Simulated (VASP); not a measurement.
# Si₈C₇: nudged elastic band

Si₈C₇, defect, 15 atoms in the cell. PBE, nudged elastic band; PAW potentials Si, C (PBE set).

Path: a C atom hops into a neighbouring C vacancy; Moving images: 3.

## Input

INCAR.step1:
```
ALGO = Normal ; EDIFF = 1E-5
EDIFFG = -0.02 ; ENCUT = 400
IBRION = 2 ; ISIF = 2
ISMEAR = 0 ; ISYM = 0
KPAR = 6 ; LASPH = T
LCHARG = F ; LREAL = F
LWAVE = F ; NELM = 100
NSW = 100 ; POTIM = 0.5
PREC = Normal ; SIGMA = 0.05
```

INCAR.step3:
```
ALGO = Normal ; EDIFF = 1E-5
EDIFFG = -0.05 ; ENCUT = 400
IBRION = 1 ; IMAGES = 3
ISMEAR = 0 ; ISYM = 0
KPAR = 2 ; LASPH = T
LCHARG = F ; LREAL = F
LWAVE = F ; NELM = 100
NSW = 100 ; POTIM = 0.3
PREC = Normal ; SIGMA = 0.05
SPRING = -5
```

KPOINTS:
```
Automatic mesh
0
Gamma
  4 4 4
  0 0 0
```

00/POSCAR:
```
Si8C7
1.0
    0.0000000000      4.3580000000      4.3580000000
    4.3580000000      0.0000000000      4.3580000000
    4.3580000000      4.3580000000      0.0000000000
Si C
8 7
Direct
    0.9997931971      0.9997931747      0.9997931315
    0.9997919477      0.9997918903      0.5006281830
    0.9997919506      0.5006281651      0.9997918844
    0.9993164627      0.5002267429      0.5002267519
    0.5006281588      0.9997919229      0.9997919254
    0.5002267133      0.9993164588      0.5002267677
    0.5002267113      0.5002267725      0.9993164497
    0.5002257532      0.5002258494      0.5002258751
    0.3733697538      0.3733697520      0.8766166900
    0.3733697752      0.8766166769      0.3733697562
    0.3733805858      0.8766305771      0.8766305937
    0.8766166923      0.3733697572      0.3733697380
    0.8766306086      0.3733805683      0.8766305598
    0.8766305972      0.8766305803      0.3733805549
    0.8750010925      0.8750011117      0.8750011387
```

01/POSCAR:
```
Si8C7
1.0
    0.0000000000      4.3580000000      4.3580000000
    4.3580000000      0.0000000000      4.3580000000
    4.3580000000      4.3580000000      0.0000000000
Si C
8 7
Direct
    1.0005552887      0.9988763681      0.9901473588
    0.9982013440      0.9982014087      0.4918983305
    0.9807410183      0.5079514074      0.9923911879
    0.9971813175      0.5018434799      0.4908346804
    0.5078372224      0.9806025646      0.9924491201
    0.5017415027      0.9971961839      0.4908992107
    0.5277225704      0.5278094300      0.9859535829
    0.4963785457      0.4963957009      0.5018224521
    0.3622868337      0.3652630063      0.9994749457
    0.3731604425      0.8679427284      0.3714189534
    0.3684156534      0.8878149294      0.8605425878
    0.8679946219      0.3731797229      0.3713729253
    0.8878822764      0.3683111744      0.8605629718
    0.8767900447      0.8766603079      0.3624898638
    0.8781113178      0.8769515873      0.8627418288
```

02/POSCAR:
```
Si8C7
1.0
    0.0000000000      4.3580000000      4.3580000000
    4.3580000000      0.0000000000      4.3580000000
    4.3580000000      4.3580000000      0.0000000000
Si C
8 7
Direct
    0.9990127776      0.9998827486      0.9838020965
    0.9964621760      0.9964516978      0.4868211929
    0.9891677420      0.5054780911      0.9824357314
    0.9890488642      0.5054483989      0.4895078014
    0.5055661613      0.9893313767      0.9824840594
    0.5055211853      0.9892183576      0.4892134427
    0.5428347381      0.5428132885      0.9396720991
    0.4964782993      0.4964181853      0.4886309176
    0.3537720624      0.3512381909      1.1307534238
    0.3736807813      0.8599130322      0.3663220623
    0.3653066458      0.8940947128      0.8537347966
    0.8596642283      0.3736419849      0.3664621943
    0.8940872505      0.3651190266      0.8538306757
    0.8771936636      0.8779738395      0.3545911541
    0.8772034243      0.8779770684      0.8567383522
```

03/POSCAR:
```
Si8C7
1.0
    0.0000000000      4.3580000000      4.3580000000
    4.3580000000      0.0000000000      4.3580000000
    4.3580000000      4.3580000000      0.0000000000
Si C
8 7
Direct
    0.9994174732      1.0000349484      0.9770599193
    0.9982030419      0.9982000523      0.4783642903
    0.9971788045      0.5017821545      0.9767999492
    0.9805011705      0.5078599575      0.4858527737
    0.5018151821      0.9971959487      0.9768050061
    0.5079194512      0.9808480580      0.4854955345
    0.5277785448      0.5277586080      0.9251554036
    0.4964231200      0.4963520750      0.4723557889
    0.3647714621      0.3627408462      1.2395576553
    0.3731877657      0.8680152454      0.3540489280
    0.3684258697      0.8878514381      0.8498806885
    0.8679191954      0.3731628629      0.3540752236
    0.8878436536      0.3682943850      0.8499595946
    0.8769878028      0.8780791461      0.3488667550
    0.8766274625      0.8768242739      0.8507224895
```

04/POSCAR:
```
Si8C7
1.0
    0.0000000000      4.3580000000      4.3580000000
    4.3580000000      0.0000000000      4.3580000000
    4.3580000000      4.3580000000      0.0000000000
Si C
8 7
Direct
    0.9997919262      0.9997918946      0.9672947882
    0.9997931728      0.9997931740      0.4664598656
    0.9993167377      0.5002266816      0.9668933132
    0.9997919123      0.5006281726      0.4664585708
    0.5002266645      0.9993167510      0.9668933238
    0.5006281518      0.9997919049      0.4664586029
    0.5002257342      0.5002257420      0.9668923976
    0.5002266643      0.5002266862      0.4659833981
    0.3733697763      0.3733697908      1.3432833342
    0.3733805950      0.8766305480      0.3432972233
    0.3733697770      0.8766166577      0.8400364628
    0.8766305358      0.3733805836      0.3432972299
    0.8766166682      0.3733697763      0.8400364437
    0.8750011248      0.8750010783      0.3416677982
    0.8766305589      0.8766305584      0.8400472478
```

POSCAR.step1:
```
Si8C7
1.0
    0.0000000000      4.3580000000      4.3580000000
    4.3580000000      0.0000000000      4.3580000000
    4.3580000000      4.3580000000      0.0000000000
Si C
8 7
Direct
    0.0000000000      0.0000000000      0.0000000000
    0.0000000000      0.0000000000      0.5000000000
    0.0000000000      0.5000000000      0.0000000000
    0.0000000000      0.5000000000      0.5000000000
    0.5000000000      0.0000000000      0.0000000000
    0.5000000000      0.0000000000      0.5000000000
    0.5000000000      0.5000000000      0.0000000000
    0.5000000000      0.5000000000      0.5000000000
    0.3750000000      0.3750000000      0.8750000000
    0.3750000000      0.8750000000      0.3750000000
    0.3750000000      0.8750000000      0.8750000000
    0.8750000000      0.3750000000      0.3750000000
    0.8750000000      0.3750000000      0.8750000000
    0.8750000000      0.8750000000      0.3750000000
    0.8750000000      0.8750000000      0.8750000000
```

POSCAR.step2:
```
Si8C7
1.0
    0.0000000000      4.3580000000      4.3580000000
    4.3580000000      0.0000000000      4.3580000000
    4.3580000000      4.3580000000      0.0000000000
Si C
8 7
Direct
    0.0000000000      0.0000000000      0.0000000000
    0.0000000000      0.0000000000      0.5000000000
    0.0000000000      0.5000000000      0.0000000000
    0.0000000000      0.5000000000      0.5000000000
    0.5000000000      0.0000000000      0.0000000000
    0.5000000000      0.0000000000      0.5000000000
    0.5000000000      0.5000000000      0.0000000000
    0.5000000000      0.5000000000      0.5000000000
    0.3750000000      0.3750000000      1.3750000000
    0.3750000000      0.8750000000      0.3750000000
    0.3750000000      0.8750000000      0.8750000000
    0.8750000000      0.3750000000      0.3750000000
    0.8750000000      0.3750000000      0.8750000000
    0.8750000000      0.8750000000      0.3750000000
    0.8750000000      0.8750000000      0.8750000000
```

Commands (each step's output is kept before the next begins):
```
cat potpaw_PBE.64/Si/POTCAR potpaw_PBE.64/C/POTCAR > POTCAR
cp INCAR.step1 INCAR
cp POSCAR.step1 POSCAR
mpirun -np 6 vasp_std > vasp.out
cp POSCAR.step2 POSCAR
mpirun -np 6 vasp_std > vasp.out
# 00 and 04 hold the relaxed ends; the images between are interpolated (pair-distance (IDPP))
cp INCAR.step3 INCAR
mpirun -np 6 vasp_std > vasp.out
```

## Result

- Barrier (eV): 3.652
- Barrier of the reverse step (eV): 3.652
- Energy of the second end over the first (eV): 0.000
- Top of the path (share of its length): 0.50
- Length of the path (Å): 3.99
- Steps of the band: 54
- Ionic steps, all stages: 66
- Electronic steps, all stages: 687

Energy along the relaxed band:

| Image | Distance along the path (Å) | Energy above the first end (eV) | Slope along the path (eV/Å) | Largest force across the path (eV/Å) |
|---|---|---|---|---|
| 0 | 0.000 | 0.000 | relaxed end |  |
| 1 | 1.008 | 1.763 | 2.175 | 0.049 |
| 2 | 2.011 | 3.652 | -0.080 | 0.035 |
| 3 | 3.006 | 1.722 | -2.192 | 0.008 |
| 4 | 3.995 | 0.000 | relaxed end |  |

The cell is SiC (16 atoms) with one C atom missing.

The two ends have the same energy within 0.01 eV.

Limits: the cell holds 15 atoms, so the vacancy or interstitial meets its own images and the barrier isn't that of a lone defect.

VASP 6.6.1 took 2108 s on 6 cores (AMD EPYC 7R43 (Zen 3)), a shared host.
